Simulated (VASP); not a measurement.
Input:

```
SnS2
1.0
    1.82500    -3.16099     0.00000
    1.82500     3.16099     0.00000
    0.00000     0.00000     5.90000
Sn S
1 2
Direct
  0.00049   0.01733   0.99949
  0.31952   0.63437   0.26589
  0.67999   0.34830   0.73461
```

These are LDA (Ceperley-Alder, Perdew-Zunger), VASP's LDA PAW potentials (set 64) (plane waves; VASP) values and carry that method's errors. Numerical set-up: 300 eV cut-off, 6×6×3 Γ-centred mesh, Fermi-Dirac smearing of 0.010 eV, potentials Sn_d S.

At this cut-off the stress carries a Pulay error, which pulls relaxed volumes low.

Question: Predict the energy per atom (σ→0), pressure.

Answer: 
| Item | Result |
|---|---|
| energy per atom (σ→0) | -4.964 eV/atom |
| pressure | -5.11 GPa |

The absolute energy has meaning only against runs of the same code, potentials and settings.

The structure is a typed SnS2 crystal. The cell was not relaxed at this level, atoms are displaced from their ideal sites.
